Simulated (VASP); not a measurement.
Level of theory: HSE06 screened hybrid, VASP's PBE PAW potentials (set 64) (plane waves; VASP 6.6.1).

The input files of a VASP run:

### INCAR
```
SYSTEM = La36O53
PREC = Normal; ENCUT = 400; LREAL = Auto
LASPH = .True.; ISYM = 0; NELECT = 715.0
EDIFF = 1E-5; NELM = 50; NELMIN = 4
ALGO = Normal; LMAXMIX = 6
ISMEAR = 0; SIGMA = 0.05
GGA = PE; LHFCALC = .True.; AEXX = 0.25
HFSCREEN = 0.2; PRECFOCK = Fast
ISPIN = 2; NUPDOWN = 1
ISIF = 0
LWAVE = .False.; LCHARG = .False.; LORBIT = 10
```

File POSCAR:
```
La36O53
1
   11.8208521095     0.0000000000     0.0000000000
   -5.9104260547    10.2371572038     0.0000000000
    0.0000000000     0.0000000000    12.3173448209
La O
36 53
Direct
  0.2182917993   0.1054601868   0.3729498875
  0.1106047241   0.2215139290   0.1237341645
  0.2213686174   0.1105515983   0.8769260968
  0.1055379153   0.2186807674   0.6270898798
  0.2205108654   0.4479047758   0.3729944745
  0.1113830449   0.5565733557   0.1228098825
  0.2225832543   0.4448101639   0.8764559035
  0.1118796299   0.5554545331   0.6240187069
  0.2228512790   0.7772861943   0.3763133422
  0.1099415489   0.8876670352   0.1227295290
  0.2229459207   0.7775707156   0.8759737884
  0.1110620895   0.8891747272   0.6241482011
  0.5557231926   0.1118995407   0.3759568594
  0.4450048002   0.2222087093   0.1239923500
  0.5563152496   0.1105791470   0.8776488861
  0.4468636977   0.2193250550   0.6272882776
  0.5611239398   0.4456896522   0.3732303572
  0.4442340922   0.5556555042   0.1241051722
  0.5557624836   0.4437691803   0.8767684531
  0.4467333005   0.5602805244   0.6269860340
  0.5542910399   0.7765535748   0.3758811265
  0.4437272639   0.8876846432   0.1245371295
  0.5555403746   0.7784330532   0.8775093764
  0.4438752702   0.8878830516   0.6234688614
  0.8896020331   0.1109061709   0.3757529333
  0.7774161770   0.2229100355   0.1243776920
  0.8874022623   0.1100011061   0.8775783751
  0.7774809170   0.2225937452   0.6234367515
  0.8880034457   0.4435992842   0.3763645286
  0.7788400530   0.5553900983   0.1228337671
  0.8883722311   0.4437784514   0.8759850139
  0.7771991484   0.5547911125   0.6241856303
  0.8891184248   0.7785488901   0.3763777153
  0.7786044880   0.8890199319   0.1244647166
  0.8888011040   0.7783549700   0.8760087549
  0.7782120003   0.8887409824   0.6234252978
  0.2228711753   0.1106295904   0.1750027350
  0.1139851410   0.2247604091   0.3236159506
  0.9994105209   0.9994341098   0.9997167414
  0.2239774352   0.1135333047   0.6770371555
  0.1101610169   0.2224461860   0.8249667851
  0.9985192608   0.9984630370   0.5001401141
  0.2211437372   0.4434199100   0.1751590528
  0.1083080900   0.5557788848   0.3221671471
  0.9996494515   0.3333834627   0.9998929467
  0.2228720069   0.4419001960   0.6762844487
  0.1102671549   0.5545919582   0.8230386990
  0.9977203331   0.3329848319   0.5000095435
  0.2219625488   0.7787783523   0.1761503016
  0.1104659054   0.8854711706   0.3220749024
  0.0000836744   0.6665874407   0.0006957299
  0.2211412378   0.7778770221   0.6772032457
  0.1117148024   0.8884488625   0.8233670901
  0.0000986623   0.6666489939   0.5010804060
  0.5544886635   0.1095742205   0.1769118856
  0.4414579330   0.2220561993   0.3239003734
  0.3333538066   0.9993869166   0.9999733067
  0.5560069396   0.1086833503   0.6780686601
  0.4435831594   0.2206218954   0.8250599484
  0.3326765290   0.9977122923   0.5007500191
  0.5560201117   0.4452480841   0.1753099085
  0.4442205343   0.5519476961   0.3241650842
  0.3333730745   0.3333747208   0.9999586034
  0.5527311886   0.4430973587   0.6767022407
  0.4455874198   0.5556994805   0.8246399389
  0.5569633344   0.7779283738   0.1770744496
  0.4458093438   0.8906406043   0.3234181530
  0.3335317107   0.6671054641   0.9996655158
  0.5577534421   0.7801916676   0.6779889973
  0.4445950303   0.8895608644   0.8236259404
  0.3333127370   0.6683341028   0.5001837432
  0.8883461425   0.1119442967   0.1767478722
  0.7781066185   0.2208037852   0.3230921645
  0.6664943143   0.9998563340   0.9992754790
  0.8856643784   0.1101823770   0.6781454142
  0.7784035992   0.2221669731   0.8237248836
  0.6665074028   0.9998751832   0.4996329572
  0.8902118881   0.4446434004   0.1760625070
  0.7811710271   0.5582928214   0.3221247418
  0.6670233942   0.3331662281   0.9998153027
  0.8902537947   0.4453062823   0.6770602959
  0.7779990828   0.5563568424   0.8232400106
  0.6686268301   0.3333497582   0.5000497094
  0.8877312115   0.7764601836   0.1760912237
  0.7759561167   0.8882338449   0.3234569692
  0.6667994904   0.6668435606   0.9999484262
  0.8885238644   0.7764273169   0.6771825171
  0.7768001177   0.8879525235   0.8237477398
  0.6686229353   0.6680128775   0.5007541055
```

File KPOINTS:
```
Automatic mesh
0
Gamma
1 1 1
0 0 0
```

POTCAR, in this order: La O (PBE.64 set). Program: vasp_gam. Read from the step before: WAVECAR. The INCAR's line for the spin-polarised start is left out here.

The resulting files:

**OSZICAR**
```
       N       E                     dE             d eps       ncg     rms          rms(c)
DAV:   1    -0.859568764874E+03   -0.85957E+03   -0.51974E+01  2848   0.268E+01    0.434E+00
DAV:   2    -0.859441577108E+03    0.12719E+00   -0.31344E+00  3024   0.554E+00    0.280E+00
DAV:   3    -0.859148685407E+03    0.29289E+00   -0.14891E+00  3040   0.320E+00    0.181E+00
DAV:   4    -0.859168430813E+03   -0.19745E-01   -0.32242E-01  3304   0.137E+00    0.134E+00
DAV:   5    -0.859156622138E+03    0.11809E-01   -0.67360E-02  3328   0.686E-01    0.622E-01
DAV:   6    -0.859156903822E+03   -0.28168E-03   -0.18274E-02  3232   0.333E-01    0.348E-01
DAV:   7    -0.859156586354E+03    0.31747E-03   -0.43935E-03  3448   0.192E-01    0.239E-01
DAV:   8    -0.859156593901E+03   -0.75471E-05   -0.17185E-03  3448   0.110E-01    0.163E-01
DAV:   9    -0.859156615602E+03   -0.21701E-04   -0.45946E-04  3136   0.654E-02    0.104E-01
DAV:  10    -0.859156629729E+03   -0.14127E-04   -0.12659E-04  2168   0.365E-02    0.656E-02
DAV:  11    -0.859156644147E+03   -0.14418E-04   -0.52851E-05  1776   0.254E-02    0.406E-02
DAV:  12    -0.859156654672E+03   -0.10524E-04   -0.17847E-05  1320   0.198E-02    0.249E-02
DAV:  13    -0.859156661874E+03   -0.72025E-05   -0.10627E-05  1240   0.171E-02
   1 F= -.85915666E+03 E0= -.85915666E+03  d E =-.777872E-12  mag=     1.0000
```

File OUTCAR:
```
------------------------ aborting loop because EDIFF is reached ----------------------------------------
  volume of cell :     1490.55
      direct lattice vectors                 reciprocal lattice vectors
    11.820852110  0.000000000  0.000000000     0.084596270  0.048841684  0.000000000
    -5.910426055 10.237157204  0.000000000     0.000000000  0.097683369  0.000000000
     0.000000000  0.000000000 12.317344821     0.000000000  0.000000000  0.081186328
 POSITION                                       TOTAL-FORCE (eV/Angst)
 -----------------------------------------------------------------------------------
      1.95708      1.07961      4.59375        -0.001529      0.040489     -0.187792
     -0.00180      2.26767      1.52408         0.018675     -0.000320      0.177668
      1.96336      1.13173     10.80140         0.013659      0.022586     -0.142432
     -0.04495      2.23867      7.72408         0.040479      0.033040      0.146094
     -0.04068      4.58527      4.59430         0.034406     -0.005348     -0.192672
     -1.97294      5.69773      1.51269         0.023330     -0.006598      0.168568
      0.00211      4.55359     10.79561         0.013737     -0.021087     -0.127839
     -1.96046      5.68628      7.68625         0.003838     -0.013204      0.135054
     -1.95980      7.95720      4.63518         0.023480      0.000579     -0.171528
     -3.94689      9.08719      1.51170         0.001281      0.021457      0.166526
     -1.96036      7.96011     10.78967         0.002954      0.009196     -0.129015
     -3.94255      9.10262      7.68785         0.012571      0.016740      0.131684
      5.90775      1.14553      4.63079        -0.015189      0.012648     -0.180097
      3.94699      2.27479      1.52726        -0.009951      0.012863      0.167317
      5.92255      1.13202     10.81030        -0.020152     -0.001852     -0.124005
      3.98601      2.24527      7.72653        -0.038017      0.027100      0.140854
      3.99875      4.56260      4.59721        -0.038241     -0.016219     -0.198322
      1.96706      5.68833      1.52865        -0.014507     -0.009985      0.170011
      3.94672      4.54293     10.79946        -0.027134     -0.004396     -0.138584
      1.96927      5.73568      7.72280        -0.002429     -0.039261      0.145435
      1.96243      7.94970      4.62986        -0.010153     -0.018919     -0.174001
     -0.00136      9.08737      1.53397        -0.021590     -0.024780      0.175179
      1.96609      7.96894     10.80859         0.007000     -0.013722     -0.118551
     -0.00078      9.08940      7.67948        -0.014985      0.004675      0.129077
      9.86035      1.13536      4.62828         0.019685      0.007044     -0.166528
      7.87223      2.28197      1.53200        -0.004306      0.022715      0.174753
      9.83970      1.12610     10.80944         0.013626      0.015685     -0.121924
      7.87486      2.27873      7.67909         0.010322      0.007199      0.131678
      7.87510      4.54120      4.63581        -0.005376     -0.020077     -0.171165
      5.92396      5.68562      1.51299        -0.017991     -0.017548      0.162960
      7.87840      4.54303     10.78981         0.008531     -0.013155     -0.132116
      5.90810      5.67948      7.68831        -0.019707      0.001977      0.128679
      5.90858      7.97013      4.63597        -0.013890      0.011814     -0.170895
      3.94928      9.10104      1.53307         0.023554     -0.011987      0.175980
      5.90598      7.96814     10.79010        -0.008168     -0.004287     -0.131188
      3.94629      9.09818      7.67894         0.003526     -0.013757      0.131623
      1.98066      1.13253      2.15557         0.012619      0.001812     -0.072301
      0.01897      2.30091      3.98609        -0.030718     -0.012053     -0.006304
      5.90680     10.23136     12.31386        -0.007894     -0.014860     -0.022227
      1.97657      1.16226      8.33930        -0.010722     -0.046424      0.026386
     -0.01255      2.27722     10.16140        -0.003935     -0.010519      0.047881
      5.90201     10.22142      6.16040        -0.016856     -0.028804      0.030006
     -0.00669      4.53936      2.15749        -0.002143     -0.011211     -0.074931
     -2.00460      5.68960      3.96824        -0.060299      0.001690      0.045023
      9.84627      3.41290     12.31603        -0.011995     -0.009834     -0.017558
      0.02272      4.52380      8.33003        -0.050624      0.040882      0.034776
     -1.97442      5.67745     10.13765        -0.009276      0.002266      0.032402
      9.82582      3.40882      6.15879        -0.028830     -0.006409      0.030515
     -1.97913      7.97248      2.16970        -0.014455     -0.005927     -0.053230
     -3.92771      9.06471      3.96711         0.006658     -0.050970      0.039029
     -3.93883      6.82396      0.00857        -0.003271      0.004159     -0.015748
     -1.98351      7.96325      8.34135         0.018199     -0.012590     -0.013499
     -3.93055      9.09519     10.14170        -0.007290     -0.002096      0.028995
     -3.93901      6.82459      6.17198        -0.003635      0.006968      0.022552
      5.90690      1.12173      2.17908         0.015968     -0.027506     -0.054354
      3.90596      2.27322      3.98959         0.037044     -0.017342     -0.005931
     -1.96628     10.23088     12.31702        -0.000668     -0.015688     -0.020893
      5.93011      1.11261      8.35201         0.035967     -0.023579     -0.015155
      3.93956      2.25854     10.16255         0.023818      0.014056      0.049001
     -1.96438     10.21374      6.16791         0.017219     -0.030072      0.010690
      3.94103      4.55807      2.15935        -0.020171      0.012575     -0.075949
      1.98882      5.65038      3.99285         0.020457      0.033237     -0.007474
      1.97037      3.41281     12.31683        -0.004128     -0.010349     -0.021341
      3.91486      4.53606      8.33517         0.043420      0.031985      0.030543
      1.98280      5.68878     10.15737        -0.001517      0.008412      0.054885
      1.98589      7.96378      2.18109         0.006389      0.022573     -0.058419
      0.00578      9.11763      3.98365         0.003365      0.030318      0.035802
     -0.00025      6.82926     12.31322        -0.007980      0.010401     -0.022177
      1.98186      7.98694      8.35102        -0.014161      0.037577     -0.016469
     -0.00219      9.10657     10.14488         0.003331     -0.001173      0.034321
     -0.01010      6.84184      6.16094        -0.017477      0.026600      0.030198
      9.83937      1.14599      2.17706        -0.022989     -0.001496     -0.050888
      7.89284      2.26040      3.97964         0.003488     -0.007426      0.034380
      1.96895     10.23569     12.30842         0.009849     -0.000506     -0.023804
      9.81808      1.12795      8.35295        -0.026742     -0.026249     -0.016074
      7.88829      2.27436     10.14610        -0.015024      0.001397      0.035198
      1.96900     10.23588      6.15415         0.007818      0.001623      0.018126
      7.89503      4.55188      2.16862         0.013656      0.015039     -0.049326
      5.93436      5.71533      3.96772         0.027283      0.025185      0.041964
      5.91563      3.41068     12.31507         0.016207     -0.001579     -0.018799
      7.89161      4.55867      8.33959        -0.001566      0.002277     -0.010935
      5.90831      5.69551     10.14013         0.002998     -0.018223      0.029999
      5.93350      3.41255      6.15928         0.032904     -0.005342      0.028069
      5.90453      7.94874      2.16898         0.010216     -0.015996     -0.048852
      3.92262      9.09299      3.98413        -0.011224     -0.002552      0.031883
      3.94081      6.82658     12.31671         0.014499      0.019363     -0.019151
      5.91409      7.94841      8.34109         0.001899      0.006258     -0.013752
      3.93426      9.09011     10.14638         0.006974      0.004291      0.032990
      3.95545      6.83855      6.16796         0.022007      0.044525      0.009443
 -----------------------------------------------------------------------------------
    total drift:                                0.007102      0.012638      0.011229
  FREE ENERGIE OF THE ION-ELECTRON SYSTEM (eV)
  ---------------------------------------------------
  free  energy   TOTEN  =      -859.1566618741 eV

  energy  without entropy=     -859.1566618741  energy(sigma->0) =     -859.15666187

  exchange ACFDT corr.  =         0.00000000  see jH, gK, PRB 81, 115126

 total charge

# of ion       s       p       d       f       tot
...
```
(Selected blocks of OUTCAR.)

The cell is charged, with a uniform compensating background. The supercell is sampled at Γ alone, which is coarse: total energies, pressure and levels can be off, energies of defects by several tenths of an eV. The run has a spin-polarised start.

The cell is a supercell of hexagonal La2O3 (P-3m1) with one oxygen vacancy, charge -1. The unpaired electron is spread over all the La atoms (site moments of 0.008 to 0.016 μB), as in a conduction-band state, and isn't bound at the vacancy, so the run doesn't show a localised -1 defect. The cell's shape comes from a PBE relaxation.
